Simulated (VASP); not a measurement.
# ZrB2/MoSe2/TaC: a layered stack, part 2 of 3

How do the layers of this stack line up?

VASP 6.6.1; PBE, no spin polarisation; plane waves and PAW (B, Zr_sv, Se, Mo, C, Ta).

So far. Step 2 (Relaxing the slab): The run used up its steps with a largest force of 0.04 eV/Å at its last finished step, so it is continued.

**3. Going on with the relaxation**

The relaxation goes on from its last finished geometry.

Input file INCAR:

```
SYSTEM = ZrTaB2MoCSe2
PREC = Normal
ENCUT = 400
EDIFF = 1E-05
NELM = 120
ISMEAR = -1
SIGMA = 0.1
LREAL = Auto
ALGO = Fast
GGA = PE
NBANDS = 61
LORBIT = 11
LWAVE = .FALSE.
LCHARG = .FALSE.
KPAR = 4
IBRION = 1
NSW = 60
ISIF = 2
EDIFFG = -0.03
POTIM = 0.3
MAXMIX = 40
IDIPOL = 3
LDIPOL = .TRUE.
DIPOL = 0.5 0.5 0.478
```

Input file POSCAR:

```
ZrTaB2MoCSe2
1.0
    3.3000000000      0.0000000000      0.0000000000
   -1.6500000000      2.8578838325      0.0000000000
    0.0000000000      0.0000000000     40.5908284449
B Zr Se Mo C Ta
4 2 4 2 2 2
Direct
    0.3333333300      0.6666666700      0.1992262154
    0.6666666700      0.3333333300      0.1992611280
    0.3333333300      0.6666666700      0.2823801934
    0.6666666700      0.3333333300      0.2824638247
    0.0000000000      0.0000000000      0.2382009218
    0.0000000000      0.0000000000      0.3235726676
    0.0000000000      0.0000000000      0.3913927596
    0.0000000000      0.0000000000      0.4745547452
    0.6666666700      0.3333333300      0.5571646274
    0.6666666700      0.3333333300      0.6396887886
    0.6666666700      0.3333333300      0.4332722047
    0.0000000000      0.0000000000      0.5983155928
    0.0000000000      0.0000000000      0.7174619738
    0.6666666700      0.3333333300      0.7778723943
    0.3333333300      0.6666666700      0.7383737186
    0.0000000000      0.0000000000      0.8007755447
```

Input file KPOINTS:

```
Automatic mesh
0
Gamma
9 9 1
0 0 0
```

PAW data sets: B, Zr_sv, Se, Mo, C and Ta (PBE family, release 64).

The run is started by

```bash
$ mpirun -np 4 vasp_std
```

Output:

```text
[... set-up lines as in an earlier step ...]
 entering main loop
       N       E                     dE             d eps       ncg     rms          rms(c)
DAV:   1     0.504444447548E+03    0.50444E+03   -0.35292E+04  1584   0.104E+03
DAV:   2    -0.853723391070E+02   -0.58982E+03   -0.56787E+03  1787   0.272E+02
DAV:   3    -0.140788034222E+03   -0.55416E+02   -0.54304E+02  2176   0.739E+01
DAV:   4    -0.144759073085E+03   -0.39710E+01   -0.39496E+01  2480   0.172E+01
DAV:   5    -0.144962143836E+03   -0.20307E+00   -0.20290E+00  2232   0.276E+00    0.482E+01
RMM:   6    -0.876168705046E+03   -0.73121E+03   -0.29450E+02  2205   0.544E+01    0.479E+01
RMM:   7    -0.795675882349E+03    0.80493E+02   -0.24708E+02  2094   0.405E+01    0.460E+01
RMM:   8    -0.448429375577E+03    0.34725E+03   -0.11093E+02  1996   0.216E+01    0.382E+01
RMM:   9    -0.162485341490E+03    0.28594E+03   -0.97447E+01  1666   0.203E+01    0.242E+01
RMM:  10    -0.276188049879E+03   -0.11370E+03   -0.46995E+01  1765   0.139E+01    0.333E+01
RMM:  11    -0.276338870264E+03   -0.15082E+00   -0.56119E+01  1776   0.140E+01    0.313E+01
RMM:  12    -0.142133547889E+03    0.13421E+03   -0.13534E+01  1612   0.709E+00    0.198E+01
RMM:  13    -0.133204028968E+03    0.89295E+01   -0.43242E+00  1686   0.477E+00    0.163E+01
RMM:  14    -0.131038086779E+03    0.21659E+01   -0.51011E+00  1973   0.372E+00    0.132E+01
RMM:  15    -0.129803896380E+03    0.12342E+01   -0.69067E-01  2054   0.182E+00    0.123E+01
RMM:  16    -0.129666461122E+03    0.13744E+00   -0.38248E-01  2173   0.114E+00    0.118E+01
RMM:  17    -0.129112856134E+03    0.55360E+00   -0.14208E-01  2209   0.706E-01    0.110E+01
RMM:  18    -0.129010932038E+03    0.10192E+00   -0.10172E-01  2143   0.561E-01    0.105E+01
RMM:  19    -0.126213693117E+03    0.27972E+01   -0.38095E+00  2478   0.449E+00    0.394E+00
RMM:  20    -0.126362825664E+03   -0.14913E+00   -0.55659E-01  2288   0.154E+00    0.356E+00
RMM:  21    -0.126090723039E+03    0.27210E+00   -0.20108E-01  2179   0.914E-01    0.245E+00
RMM:  22    -0.126083000353E+03    0.77227E-02   -0.10429E-01  2164   0.666E-01    0.200E+00
RMM:  23    -0.125988973911E+03    0.94026E-01   -0.14131E-01  2213   0.706E-01    0.151E+00
RMM:  24    -0.126008136727E+03   -0.19163E-01   -0.13501E-01  2194   0.764E-01    0.130E+00
RMM:  25    -0.126011119204E+03   -0.29825E-02   -0.45603E-02  1937   0.464E-01    0.140E+00
RMM:  26    -0.126054529145E+03   -0.43410E-01   -0.28410E-02  1965   0.332E-01    0.158E+00
RMM:  27    -0.125955041589E+03    0.99488E-01   -0.16647E-02  1956   0.260E-01    0.105E+00
RMM:  28    -0.125965516451E+03   -0.10475E-01   -0.18615E-02  1918   0.293E-01    0.111E+00
RMM:  29    -0.125876682712E+03    0.88834E-01   -0.25610E-02  1975   0.297E-01    0.673E-01
RMM:  30    -0.125861746926E+03    0.14936E-01   -0.77925E-03  1707   0.208E-01    0.435E-01
RMM:  31    -0.125856915207E+03    0.48317E-02   -0.14356E-02  1935   0.233E-01    0.264E-01
RMM:  32    -0.125861826720E+03   -0.49115E-02   -0.57881E-03  1992   0.160E-01    0.341E-01
RMM:  33    -0.125857375595E+03    0.44511E-02   -0.28756E-03  1886   0.114E-01    0.228E-01
RMM:  34    -0.125853532904E+03    0.38427E-02   -0.22790E-03  1915   0.964E-02    0.680E-02
RMM:  35    -0.125853621603E+03   -0.88699E-04   -0.59032E-04  2014   0.521E-02    0.766E-02
RMM:  36    -0.125853666557E+03   -0.44954E-04   -0.14591E-04  1692   0.283E-02    0.845E-02
RMM:  37    -0.125853455600E+03    0.21096E-03   -0.46466E-04  1854   0.428E-02    0.626E-02
RMM:  38    -0.125853232824E+03    0.22278E-03   -0.58918E-05  1441   0.201E-02    0.206E-02
RMM:  39    -0.125853244045E+03   -0.11221E-04   -0.51032E-05  1298   0.156E-02    0.138E-02
RMM:  40    -0.125853268600E+03   -0.24556E-04   -0.29097E-05  1087   0.121E-02    0.155E-02
RMM:  41    -0.125853270522E+03   -0.19214E-05   -0.10404E-05   914   0.790E-03
   1 F= -.12585327E+03 E0= -.12573169E+03  d E =-.125853E+03
 BRION: g(F)=  0.141E-03 g(S)=  0.000E+00
 bond charge predicted
       N       E                     dE             d eps       ncg     rms          rms(c)
DAV:   1    -0.125853328016E+03   -0.59415E-04   -0.10509E-02  1723   0.400E-01    0.287E-02
RMM:   2    -0.125853514339E+03   -0.18632E-03   -0.74596E-04  1584   0.750E-02    0.481E-02
RMM:   3    -0.125853427417E+03    0.86922E-04   -0.62025E-05  1442   0.278E-02    0.272E-02
RMM:   4    -0.125853422351E+03    0.50663E-05   -0.43870E-05  1192   0.158E-02
   2 F= -.12585342E+03 E0= -.12573217E+03  d E =-.151829E-03
 BRION: g(F)=  0.634E-04 g(S)=  0.000E+00 retain N=  1 mean eig= 0.79
 eig:   0.793
 reached required accuracy - stopping structural energy minimisation
```

It took 66 s on 4 MPI ranks of AMD EPYC 9R14 (Zen 4), shared host; peak memory 1.2 GiB; 4.3 min of CPU time.

Parts of OUTCAR (step 3):

```text
The static configuration has the point symmetry C_3v.

 Found     12 irreducible k-points:

   NELECT =      90.0000    total number of electrons

 dipolmoment           0.000000      0.000000     -0.066673 electrons x Angstroem

 E-fermi :   2.1119

 k-point     1 :       0.0000    0.0000    0.0000
  band No.  band energies     occupation
    ...
     40       1.2231      1.99972
     41       1.2740      1.99954
     42       1.2740      1.99954
     43       1.9046      1.77652
     44       2.0377      1.35475
     45       2.5686      0.02057
     46       2.5686      0.02056
     47       2.8356      0.00144
     48       2.8357      0.00144
     49       3.7434      0.00000
    ...

 k-point     2 :       0.1111   -0.0000    0.0000
  band No.  band energies     occupation
    ...
     40       0.8760      1.99999
     41       1.2032      1.99977
     42       1.3947      1.99847
     43       1.7658      1.93909
     44       1.8211      1.89650
     45       2.4773      0.05046
     46       2.5075      0.03756
     47       2.5890      0.01680
     48       3.1141      0.00009
     49       3.2098      0.00003
    ...

  Total      -12.2827782    -12.2827782      0.5713999      0.0000000      0.0000000      0.0000000
  in kB      -51.4068229    -51.4068229      2.3914667      0.0000000      0.0000000      0.0000000
  external PRESSURE =     -33.4740597 kB  Pullay stress =       0.0000000 kB

 POSITION                                       TOTAL-FORCE (eV/Angst)
 -----------------------------------------------------------------------------------
     -0.00000      1.90526      8.08667        -0.000000     -0.000000     -0.008668
      1.65000      0.95263      8.08802         0.000000      0.000000     -0.010176
     -0.00000      1.90526     11.46211        -0.000000      0.000000     -0.004071
      1.65000      0.95263     11.46532         0.000000      0.000000     -0.008323
     -0.00000      0.00000      9.66795         0.000000     -0.000000     -0.011949
     -0.00000      0.00000     13.13364         0.000000      0.000000     -0.011032
     -0.00000      0.00000     15.88722         0.000000      0.000000      0.003943
      0.00000      0.00000     19.26303         0.000000      0.000000      0.009448
      1.65000      0.95263     22.61596        -0.000000     -0.000000     -0.009898
      1.65000      0.95263     25.96602        -0.000000      0.000000     -0.004789
      1.65000      0.95263     17.58714         0.000000      0.000000      0.012233
     -0.00000      0.00000     24.28511         0.000000      0.000000      0.020766
     -0.00000     -0.00000     29.12346        -0.000000     -0.000000      0.026458
      1.65000      0.95263     31.57430         0.000000      0.000000     -0.002983
     -0.00000      1.90526     29.97153         0.000000     -0.000000      0.008010
     -0.00000      0.00000     32.50380         0.000000      0.000000     -0.008969
 -----------------------------------------------------------------------------------
    total drift:                                0.000037      0.000038     -0.025551

  FREE ENERGIE OF THE ION-ELECTRON SYSTEM (eV)
  ---------------------------------------------------
  free  energy   TOTEN  =      -125.8534223506 eV

  energy  without entropy=     -125.6109149513  energy(sigma->0) =     -125.73216865

 reached required accuracy - stopping structural energy minimisation

 vacuum level on the upper side and lower side of the slab         6.449         7.701

 total charge
# of ion       s       p       d       tot
------------------------------------------
    1        0.666   1.076   0.000   1.742
    2        0.667   1.077   0.000   1.743
    3        0.647   1.160   0.000   1.807
    4        0.647   1.160   0.000   1.807
    5        2.168   6.027   1.705   9.900
    6        2.172   5.987   1.678   9.836
    7        1.461   2.353   0.074   3.888
    8        1.483   2.305   0.062   3.850
    9        1.477   2.330   0.061   3.867
   10        1.486   2.297   0.061   3.845
   11        0.376   0.500   4.373   5.249
   12        0.388   0.518   4.359   5.265
   13        0.920   1.464   0.000   2.384
   14        0.882   1.510   0.000   2.392
   15        0.647   0.864   3.407   4.918
   16        0.620   0.718   3.302   4.640
--------------------------------------------------
tot         16.706  31.346  19.083  67.134

[... 7 parts as in an earlier step ...]

[... 6 further parts left out ...]
```

CONTCAR:

```
ZrTaB2MoCSe2
   1.00000000000000
     3.2999999999999998    0.0000000000000000    0.0000000000000000
    -1.6499999999999999    2.8578838325000002    0.0000000000000000
     0.0000000000000000    0.0000000000000000   40.5908284448999979
  B               Zr              Se              Mo              C               Ta
     4     2     4     2     2     2
Direct
     0.3333333300000021    0.6666666699999979    0.1992240232654159
     0.6666666699999979    0.3333333300000021    0.1992572996767370
     0.3333333300000021    0.6666666699999979    0.2823816830739085
     0.6666666699999979    0.3333333300000021    0.2824608755269030
    -0.0000000000000000    0.0000000000000000    0.2381805318022480
    -0.0000000000000000    0.0000000000000000    0.3235617378187290
    -0.0000000000000000    0.0000000000000000    0.3913993382034129
     0.0000000000000000    0.0000000000000000    0.4745660845126999
     0.6666666699999979    0.3333333300000021    0.5571690916584259
     0.6666666699999979    0.3333333300000021    0.6397016240262645
     0.6666666699999979    0.3333333300000021    0.4332787536956082
    -0.0000000000000000    0.0000000000000000    0.5982905383650927
    -0.0000000000000000   -0.0000000000000000    0.7174887865385733
     0.6666666699999979    0.3333333300000021    0.7778678542202844
     0.3333333300000021    0.6666666699999979    0.7383818861550669
    -0.0000000000000000    0.0000000000000000    0.8007671920606417
```

This run has no spin polarisation, although Mo can carry a moment. LASPH is off, so gradient terms of the non-spherical density inside the spheres are left out; for open d or f shells this can shift gaps and moments. The data sets Mo and Ta keep the semicore shell frozen, which is cheaper and a little less accurate. The run keeps the 6 symmetry operations of its start, so it cannot find a distortion of lower symmetry.

No atom moved by 0.005 Å in the relaxation.

This step gave:

* electronic cycles: 45
* electrons: 90
* free energy (TOTEN): -125.8534 eV
* energy at zero smearing: -125.7322 eV
* Fermi energy: 2.112 eV
* metallic: yes
* dipole moment: 0, 0, -0.06667 e·Å

The run ended after 2 ionic steps, 0.000 eV below its first step, once the forces on the free atoms met EDIFFG = -0.03.

VASP counts the dipole in electrons times Å, so a positive number points the physical dipole along −c.

**4. Potential and states of the slab**

A static run writes the electrostatic potential without exchange and correlation (LVHAR), which is flat in the vacuum and gives the level to count from. The dipole correction cancels the field that unlike faces would set up across the vacuum.

Input file INCAR:

```
SYSTEM = ZrTaB2MoCSe2
PREC = Normal
ENCUT = 400
EDIFF = 1E-06
NELM = 120
ISMEAR = -1
SIGMA = 0.1
LREAL = Auto
ALGO = Fast
GGA = PE
NBANDS = 81
LORBIT = 11
LWAVE = .FALSE.
LCHARG = .TRUE.
IDIPOL = 3
LDIPOL = .TRUE.
DIPOL = 0.5 0.5 0.478
LVHAR = .TRUE.
LVACPOTAV = .TRUE.
LELF = .TRUE.
NEDOS = 1500
```

Input file POSCAR:

```
ZrTaB2MoCSe2
1.0
    3.3000000000      0.0000000000      0.0000000000
   -1.6500000000      2.8578838325      0.0000000000
    0.0000000000      0.0000000000     40.5908284449
B Zr Se Mo C Ta
4 2 4 2 2 2
Direct
    0.3333333300      0.6666666700      0.1992240233
    0.6666666700      0.3333333300      0.1992572997
    0.3333333300      0.6666666700      0.2823816831
    0.6666666700      0.3333333300      0.2824608755
    0.0000000000      0.0000000000      0.2381805318
    0.0000000000      0.0000000000      0.3235617378
    0.0000000000      0.0000000000      0.3913993382
    0.0000000000      0.0000000000      0.4745660845
    0.6666666700      0.3333333300      0.5571690917
    0.6666666700      0.3333333300      0.6397016240
    0.6666666700      0.3333333300      0.4332787537
    0.0000000000      0.0000000000      0.5982905384
    0.0000000000      0.0000000000      0.7174887865
    0.6666666700      0.3333333300      0.7778678542
    0.3333333300      0.6666666700      0.7383818862
    0.0000000000      0.0000000000      0.8007671921
```

KPOINTS is that of step 3.

The run is started by

```bash
$ mpirun -np 4 vasp_std
```

Output:

```text
[banner, memory and clock lines left out]
running    4 mpi-ranks, on    1 nodes
 distrk:  each k-point on    4 cores,    1 groups
 distr:  one band on    1 cores,    4 groups

 POSCAR found type information on POSCAR B ZrSeMoC Ta
 POSCAR found :  6 types and      16 ions
 LDA part: xc-table for (Slater+PW92), standard interpolation
|                                                                             |
|           W    W    AA    RRRRR   N    N  II  N    N   GGGG   !!!           |
|           W    W   A  A   R    R  NN   N  II  NN   N  G    G  !!!           |
|           W    W  A    A  R    R  N N  N  II  N N  N  G       !!!           |
|           W WW W  AAAAAA  RRRRR   N  N N  II  N  N N  G  GGG   !            |
|           WW  WW  A    A  R   R   N   NN  II  N   NN  G    G                |
|           W    W  A    A  R    R  N    N  II  N    N   GGGG   !!!           |
|                                                                             |
|     The number of bands has been changed from the values supplied in        |
|     The orbitals not found in the WAVECAR file will be initialized with     |
|     random numbers, which is usually adequate. For correlated               |
|     calculations, however, you should redo the groundstate calculation.     |
|     I found NBANDS = 81. Now, NBANDS = 84.                                  |
|                                                                             |

 POSCAR, INCAR and KPOINTS ok, starting setup
 FFT: planning ... GRIDC
 FFT: planning ... GRID_SOFT
 FFT: planning ... GRID
 WAVECAR not read
 entering main loop
       N       E                     dE             d eps       ncg     rms          rms(c)
DAV:   1     0.450097562563E+03    0.45010E+03   -0.33647E+04  2120   0.758E+02
DAV:   2    -0.949305923889E+02   -0.54503E+03   -0.51322E+03  2436   0.215E+02
DAV:   3    -0.141382380276E+03   -0.46452E+02   -0.45260E+02  2768   0.530E+01
DAV:   4    -0.144840137739E+03   -0.34578E+01   -0.34219E+01  3416   0.117E+01
DAV:   5    -0.144966173314E+03   -0.12604E+00   -0.12600E+00  2852   0.161E+00    0.483E+01
RMM:   6    -0.133554207085E+04   -0.11906E+04   -0.21772E+02  3275   0.303E+01    0.825E+01
RMM:   7    -0.404475098292E+03    0.93107E+03   -0.67202E+01  2762   0.148E+01    0.728E+01
RMM:   8    -0.176505845253E+03    0.22797E+03   -0.22452E+01  2463   0.924E+00    0.317E+01
RMM:   9    -0.380509881913E+03   -0.20400E+03   -0.95117E+01  3190   0.127E+01    0.674E+01
RMM:  10    -0.239455729252E+03    0.14105E+03   -0.17851E+01  2945   0.691E+00    0.440E+01
RMM:  11    -0.253282164310E+03   -0.13826E+02   -0.16559E+01  2853   0.619E+00    0.379E+01
RMM:  12    -0.137025095374E+03    0.11626E+03   -0.72578E+00  2711   0.480E+00    0.148E+01
RMM:  13    -0.130207192273E+03    0.68179E+01   -0.22484E+00  2581   0.306E+00    0.112E+01
RMM:  14    -0.129423134542E+03    0.78406E+00   -0.86634E-01  2795   0.178E+00    0.104E+01
RMM:  15    -0.128483055927E+03    0.94008E+00   -0.17037E-01  3217   0.815E-01    0.974E+00
RMM:  16    -0.128550841049E+03   -0.67785E-01   -0.47240E-02  3420   0.384E-01    0.964E+00
RMM:  17    -0.127114887600E+03    0.14360E+01   -0.31588E-01  3227   0.114E+00    0.724E+00
RMM:  18    -0.131336724737E+03   -0.42218E+01   -0.76249E-01  3473   0.157E+00    0.904E+00
RMM:  19    -0.127986350086E+03    0.33504E+01   -0.66549E-02  2911   0.584E-01    0.558E+00
RMM:  20    -0.126994479035E+03    0.99187E+00   -0.34898E-01  3410   0.117E+00    0.403E+00
RMM:  21    -0.126598798818E+03    0.39568E+00   -0.60413E-02  2960   0.502E-01    0.350E+00
RMM:  22    -0.126261223058E+03    0.33758E+00   -0.43633E-02  2932   0.455E-01    0.256E+00
RMM:  23    -0.126214949935E+03    0.46273E-01   -0.19620E-02  2985   0.294E-01    0.238E+00
RMM:  24    -0.126067300989E+03    0.14765E+00   -0.45271E-02  3070   0.406E-01    0.163E+00
RMM:  25    -0.125966879163E+03    0.10042E+00   -0.30826E-02  2920   0.333E-01    0.119E+00
RMM:  26    -0.125919143446E+03    0.47736E-01   -0.12189E-02  2906   0.214E-01    0.943E-01
RMM:  27    -0.125883868805E+03    0.35275E-01   -0.65180E-03  2940   0.153E-01    0.694E-01
RMM:  28    -0.125864029254E+03    0.19840E-01   -0.44097E-03  2829   0.136E-01    0.441E-01
RMM:  29    -0.125858249866E+03    0.57794E-02   -0.19363E-03  2925   0.867E-02    0.292E-01
RMM:  30    -0.125855495994E+03    0.27539E-02   -0.11768E-03  2891   0.643E-02    0.210E-01
[...]
RMM:  35    -0.125853267335E+03   -0.10129E-03   -0.45932E-05  2954   0.138E-02    0.474E-02
RMM:  36    -0.125853325079E+03   -0.57744E-04   -0.38735E-05  3029   0.115E-02    0.436E-02
RMM:  37    -0.125853348959E+03   -0.23881E-04   -0.17593E-05  2930   0.907E-03    0.342E-02
RMM:  38    -0.125853333758E+03    0.15201E-04   -0.77921E-06  2845   0.553E-03    0.255E-02
RMM:  39    -0.125853342325E+03   -0.85667E-05   -0.87438E-06  2802   0.535E-03    0.187E-02
RMM:  40    -0.125853359428E+03   -0.17104E-04   -0.26274E-06  2397   0.357E-03    0.128E-02
RMM:  41    -0.125853398058E+03   -0.38630E-04   -0.81496E-06  2904   0.566E-03    0.890E-03
RMM:  42    -0.125853402488E+03   -0.44298E-05   -0.10285E-06  1927   0.237E-03    0.715E-03
RMM:  43    -0.125853406250E+03   -0.37623E-05   -0.41697E-07  1671   0.138E-03    0.555E-03
RMM:  44    -0.125853412612E+03   -0.63621E-05   -0.12878E-06  1947   0.198E-03    0.291E-03
RMM:  45    -0.125853413720E+03   -0.11075E-05   -0.15863E-07  1450   0.905E-04    0.267E-03
RMM:  46    -0.125853414224E+03   -0.50420E-06   -0.28467E-08  1279   0.662E-04
|                                                                             |
|           W    W    AA    RRRRR   N    N  II  N    N   GGGG   !!!           |
|           W    W   A  A   R    R  NN   N  II  NN   N  G    G  !!!           |
|           W    W  A    A  R    R  N N  N  II  N N  N  G       !!!           |
|           W WW W  AAAAAA  RRRRR   N  N N  II  N  N N  G  GGG   !            |
|           WW  WW  A    A  R   R   N   NN  II  N   NN  G    G                |
|           W    W  A    A  R    R  N    N  II  N    N   GGGG   !!!           |
|                                                                             |
|     Did not find any points to average over, which means that no vacuum     |
|     field-free region was found. Please increase the size of  your cell     |
|     in the dimension of the dipole correction to obtain accurate            |
|     workfunction values.                                                    |
|                                                                             |

   1 F= -.12585341E+03 E0= -.12573197E+03  d E =-.242884E+00
```

The job ended after 90 s (4 MPI ranks; peak memory 0.65 GiB).

(Continued in part 3 of 3.)

[Lines on the potential files, build, host, timing and source positions are cut from VASP's logs without a mark.]

[Logs are printed without paths, hosts, clocks, repeated set-up lines and the standing remarks that a program may print on its own settings, such as how far it seeks lower states.]

[Hosts, paths, dates, database ids (printed as entryN), source tags and the programs' standing remarks are cut or masked in the printed files.]

[Runs that stopped without an error message from VASP are left out.]

[In band tables of VASP the shares of atoms and orbitals are scaled to a sum of 1 inside the atoms' spheres.]
